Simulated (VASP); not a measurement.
Here is the system:

```
CELL_PARAMETERS angstrom
      1.60046    -2.81366     0.00000
      1.60046     2.81366     0.00000
      0.00000     0.00000     5.13459
ATOMIC_POSITIONS crystal
  Hf 0.33333 0.66667 0.25000
  Hf 0.66667 0.33333 0.75000
```

All values below come from PBE GGA, VASP's PBE PAW potentials (set 64) (plane waves; VASP). Numerical set-up: 480 eV cut-off, 12×12×8 Γ-centred mesh, first-order Methfessel-Paxton smearing of 0.10 eV, potentials Hf_pv.

Q: Give the stress tensor in GPa (positive for a compressed cell).

A: 
```
-1.82   0.00   0.00
 0.00  -3.68   0.00
 0.00   0.00  -3.67
```
The pressure is its mean diagonal, -3.06 GPa.

The compound is Hf in the hcp structure. This cell was strained or had an atom moved on purpose.
